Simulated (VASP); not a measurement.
OSZICAR of a VASP run on TiS2 (1T layered):

### OSZICAR
```
...
DAV:   3    -0.210924884571E+02    0.30511E+00   -0.42397E+00  3464   0.145E+01    0.274E+00
DAV:   4    -0.209800617039E+02    0.11243E+00   -0.86918E-01  2960   0.928E+00    0.936E-01
DAV:   5    -0.209937619728E+02   -0.13700E-01   -0.67117E-02  3376   0.201E+00    0.645E-01
DAV:   6    -0.210014748730E+02   -0.77129E-02   -0.96976E-03  4584   0.564E-01    0.355E-01
DAV:   7    -0.210060072900E+02   -0.45324E-02   -0.61123E-03  3752   0.468E-01    0.124E-01
DAV:   8    -0.210069412552E+02   -0.93397E-03   -0.35125E-03  4104   0.288E-01    0.943E-02
DAV:   9    -0.210070114562E+02   -0.70201E-04   -0.41624E-04  3240   0.188E-01    0.219E-02
DAV:  10    -0.210070102822E+02    0.11740E-05   -0.20398E-05  3824   0.458E-02    0.949E-03
DAV:  11    -0.210070106531E+02   -0.37089E-06   -0.12474E-06  1944   0.120E-02
   2 F= -.19444349E+02 E0= -.19444518E+02  d E =-.274527E-02
       N       E                     dE             d eps       ncg     rms          rms(c)
DAV:   1    -0.214304500841E+02   -0.42344E+00   -0.79271E+00  2744   0.374E+01    0.547E+00
DAV:   2    -0.213283706867E+02    0.10208E+00   -0.52150E+00  3128   0.220E+01    0.289E+00
DAV:   3    -0.211117592410E+02    0.21661E+00   -0.15207E+00  3480   0.932E+00    0.101E+00
DAV:   4    -0.210986819504E+02    0.13077E-01   -0.11696E-01  2712   0.307E+00    0.310E-01
DAV:   5    -0.211010007248E+02   -0.23188E-02   -0.14471E-02  3528   0.762E-01    0.280E-01
DAV:   6    -0.211033587939E+02   -0.23581E-02   -0.40441E-03  4464   0.391E-01    0.161E-01
DAV:   7    -0.211044038882E+02   -0.10451E-02   -0.20104E-03  3928   0.265E-01    0.859E-02
DAV:   8    -0.211043417786E+02    0.62110E-04   -0.10143E-03  3792   0.205E-01    0.325E-02
DAV:   9    -0.211043411401E+02    0.63850E-06   -0.48379E-05  3368   0.651E-02    0.203E-02
DAV:  10    -0.211043416585E+02   -0.51839E-06   -0.10603E-05  3048   0.172E-02    0.101E-02
DAV:  11    -0.211043417192E+02   -0.60779E-07   -0.86514E-07  1544   0.110E-02
   3 F= -.19477953E+02 E0= -.19478141E+02  d E =-.363492E-01
       N       E                     dE             d eps       ncg     rms          rms(c)
DAV:   1    -0.211386921096E+02   -0.34350E-01   -0.20799E+00  2792   0.138E+01    0.177E+00
DAV:   2    -0.211214719993E+02    0.17220E-01   -0.57328E-01  3000   0.717E+00    0.111E+00
DAV:   3    -0.211034524671E+02    0.18020E-01   -0.19532E-01  3552   0.327E+00    0.419E-01
DAV:   4    -0.211004757831E+02    0.29767E-02   -0.22933E-02  2960   0.140E+00    0.208E-01
DAV:   5    -0.211008730894E+02   -0.39731E-03   -0.21290E-03  3488   0.349E-01    0.102E-01
DAV:   6    -0.211010489427E+02   -0.17585E-03   -0.41701E-04  4368   0.968E-02    0.661E-02
DAV:   7    -0.211011582172E+02   -0.10927E-03   -0.12135E-04  3440   0.842E-02    0.218E-02
DAV:   8    -0.211011691563E+02   -0.10939E-04   -0.85653E-05  4080   0.427E-02    0.144E-02
DAV:   9    -0.211011709230E+02   -0.17667E-05   -0.64751E-06  2952   0.210E-02    0.580E-03
DAV:  10    -0.211011712241E+02   -0.30115E-06   -0.29391E-07  1448   0.477E-03
   4 F= -.19497096E+02 E0= -.19497320E+02  d E =-.191432E-01
       N       E                     dE             d eps       ncg     rms          rms(c)
DAV:   1    -0.213413212773E+02   -0.24015E+00   -0.16235E+01  2808   0.384E+01    0.486E+00
DAV:   2    -0.211869286553E+02    0.15439E+00   -0.38583E+00  2944   0.187E+01    0.283E+00
DAV:   3    -0.210775400860E+02    0.10939E+00   -0.14582E+00  3600   0.872E+00    0.126E+00
DAV:   4    -0.210499950664E+02    0.27545E-01   -0.21712E-01  3048   0.429E+00    0.585E-01
DAV:   5    -0.210532447262E+02   -0.32497E-02   -0.19359E-02  3464   0.109E+00    0.303E-01
DAV:   6    -0.210542933617E+02   -0.10486E-02   -0.21089E-03  4256   0.228E-01    0.219E-01
DAV:   7    -0.210552713160E+02   -0.97795E-03   -0.94089E-04  3744   0.214E-01    0.531E-02
DAV:   8    -0.210554615566E+02   -0.19024E-03   -0.10050E-03  4320   0.142E-01    0.366E-02
DAV:   9    -0.210554729264E+02   -0.11370E-04   -0.47233E-05  3048   0.531E-02    0.915E-03
DAV:  10    -0.210554742158E+02   -0.12893E-05   -0.36643E-06  3160   0.150E-02    0.252E-03
DAV:  11    -0.210554745637E+02   -0.34796E-06   -0.24523E-07  1536   0.496E-03
   5 F= -.19512400E+02 E0= -.19512281E+02  d E =-.344472E-01
       N       E                     dE             d eps       ncg     rms          rms(c)
DAV:   1    -0.210870052318E+02   -0.31531E-01   -0.87815E-01  2792   0.914E+00    0.119E+00
DAV:   2    -0.210820092726E+02    0.49960E-02   -0.29033E-01  3064   0.498E+00    0.788E-01
DAV:   3    -0.210718916889E+02    0.10118E-01   -0.91771E-02  3512   0.223E+00    0.265E-01
DAV:   4    -0.210708019446E+02    0.10897E-02   -0.76562E-03  2832   0.805E-01    0.135E-01
DAV:   5    -0.210709537424E+02   -0.15180E-03   -0.90061E-04  3560   0.200E-01    0.689E-02
DAV:   6    -0.210710204337E+02   -0.66691E-04   -0.21796E-04  4152   0.809E-02    0.379E-02
DAV:   7    -0.210710550612E+02   -0.34628E-04   -0.46585E-05  3520   0.477E-02    0.212E-02
DAV:   8    -0.210710570365E+02   -0.19753E-05   -0.32290E-05  4216   0.240E-02    0.708E-03
DAV:   9    -0.210710569303E+02    0.10623E-06   -0.16990E-06  1936   0.105E-02
   6 F= -.19513934E+02 E0= -.19513953E+02  d E =-.359811E-01
       N       E                     dE             d eps       ncg     rms          rms(c)
DAV:   1    -0.211243842882E+02   -0.53327E-01   -0.36202E+00  2688   0.201E+01    0.188E+00
DAV:   2    -0.211155115761E+02    0.88727E-02   -0.97383E-01  3272   0.809E+00    0.166E+00
DAV:   3    -0.210803283112E+02    0.35183E-01   -0.33552E-01  3672   0.438E+00    0.578E-01
DAV:   4    -0.210738722811E+02    0.64560E-02   -0.30790E-02  3376   0.143E+00    0.251E-01
DAV:   5    -0.210737807558E+02    0.91525E-04   -0.22139E-03  3176   0.394E-01    0.117E-01
DAV:   6    -0.210737810654E+02   -0.30954E-06   -0.18513E-04  4128   0.104E-01    0.751E-02
DAV:   7    -0.210737868534E+02   -0.57880E-05   -0.74618E-05  3008   0.726E-02    0.115E-02
DAV:   8    -0.210737866632E+02    0.19023E-06   -0.11325E-05  3496   0.269E-02    0.107E-02
DAV:   9    -0.210737868542E+02   -0.19101E-06   -0.71846E-07  1592   0.729E-03
   7 F= -.19526028E+02 E0= -.19526109E+02  d E =-.120942E-01
       N       E                     dE             d eps       ncg     rms          rms(c)
DAV:   1    -0.210799753902E+02   -0.61887E-02   -0.64669E-01  2688   0.854E+00    0.807E-01
DAV:   2    -0.210789858835E+02    0.98951E-03   -0.18484E-01  3312   0.355E+00    0.721E-01
DAV:   3    -0.210720861178E+02    0.68998E-02   -0.61627E-02  3664   0.188E+00    0.245E-01
DAV:   4    -0.210709419300E+02    0.11442E-02   -0.52297E-03  3392   0.603E-01    0.107E-01
DAV:   5    -0.210709342646E+02    0.76654E-05   -0.37558E-04  3128   0.166E-01    0.457E-02
DAV:   6    -0.210709353008E+02   -0.10362E-05   -0.38588E-05  4272   0.482E-02    0.286E-02
DAV:   7    -0.210709370076E+02   -0.17068E-05   -0.19188E-05  3016   0.363E-02    0.577E-03
DAV:   8    -0.210709368775E+02    0.13005E-06   -0.18679E-06  1816   0.117E-02
   8 F= -.19527275E+02 E0= -.19527374E+02  d E =-.133416E-01
       N       E                     dE             d eps       ncg     rms          rms(c)
DAV:   1    -0.210711154089E+02   -0.17840E-03   -0.37811E-01  3336   0.808E+00    0.110E+00
DAV:   2    -0.210665018902E+02    0.46135E-02   -0.19927E-01  3504   0.418E+00    0.595E-01
DAV:   3    -0.210588399202E+02    0.76620E-02   -0.81386E-02  3624   0.203E+00    0.276E-01
DAV:   4    -0.210579756278E+02    0.86429E-03   -0.68808E-03  3576   0.801E-01    0.728E-02
DAV:   5    -0.210581232909E+02   -0.14766E-03   -0.58108E-04  3576   0.157E-01    0.591E-02
DAV:   6    -0.210582408440E+02   -0.11755E-03   -0.23867E-04  4368   0.912E-02    0.277E-02
DAV:   7    -0.210582605598E+02   -0.19716E-04   -0.40439E-05  3448   0.409E-02    0.727E-03
DAV:   8    -0.210582615984E+02   -0.10386E-05   -0.77400E-06  3496   0.153E-02    0.473E-03
DAV:   9    -0.210582618272E+02   -0.22882E-06   -0.63651E-07  1424   0.795E-03
   9 F= -.19526369E+02 E0= -.19526460E+02  d E =0.906814E-03
       N       E                     dE             d eps       ncg     rms          rms(c)
DAV:   1    -0.210729348775E+02   -0.14673E-01   -0.16468E-01  3312   0.535E+00    0.737E-01
DAV:   2    -0.210713972132E+02    0.15377E-02   -0.97842E-02  3584   0.288E+00    0.414E-01
DAV:   3    -0.210674591433E+02    0.39381E-02   -0.37210E-02  3632   0.138E+00    0.172E-01
DAV:   4    -0.210671367148E+02    0.32243E-03   -0.25509E-03  3472   0.485E-01    0.454E-02
DAV:   5    -0.210671916281E+02   -0.54913E-04   -0.25421E-04  3720   0.998E-02    0.387E-02
DAV:   6    -0.210672329263E+02   -0.41298E-04   -0.96491E-05  4368   0.597E-02    0.190E-02
DAV:   7    -0.210672389054E+02   -0.59792E-05   -0.19787E-05  3504   0.284E-02    0.462E-03
DAV:   8    -0.210672391372E+02   -0.23177E-06   -0.34492E-06  2712   0.107E-02
  10 F= -.19527610E+02 E0= -.19527706E+02  d E =-.334155E-03
       N       E                     dE             d eps       ncg     rms          rms(c)
DAV:   1    -0.210705845684E+02   -0.33457E-02   -0.25254E-02  2960   0.208E+00    0.211E-01
DAV:   2    -0.210701911019E+02    0.39347E-03   -0.39622E-03  2688   0.716E-01    0.901E-02
DAV:   3    -0.210700785950E+02    0.11251E-03   -0.16974E-03  3376   0.255E-01    0.710E-02
DAV:   4    -0.210700061517E+02    0.72443E-04   -0.57211E-04  3576   0.218E-01    0.273E-02
DAV:   5    -0.210700102149E+02   -0.40632E-05   -0.33666E-05  3408   0.493E-02    0.166E-02
DAV:   6    -0.210700124779E+02   -0.22630E-05   -0.10210E-05  4144   0.191E-02    0.892E-03
DAV:   7    -0.210700128372E+02   -0.35933E-06   -0.20062E-06  2176   0.109E-02
  11 F= -.19527709E+02 E0= -.19527814E+02  d E =-.991868E-04
```

Q: Which electronic solver shows in the log?

A: It is blocked Davidson (ALGO = Normal, or the opening steps of other solvers). The INCAR had ALGO = Normal.

Q: Can the final energy be trusted as converged?

A: The run converged. It stopped with EDIFF = 1E-6, NELM = 100, NSW = 40 and EDIFFG = -0.02 after 11 ionic steps (PBEsol GGA, plane waves, VASP's PBE PAW potentials (set 64)). Energy and stress use the plane-wave basis of the starting cell. Without a dispersion term in the relaxation, distances and binding between the weakly bound layers, chains or molecules are unreliable, and so is what depends on them.

The compound is TiS2 in the 1T layered structure. This run relaxes it under an external pressure of 5 GPa. Symmetry was kept, so distortions that lower it aren't found.
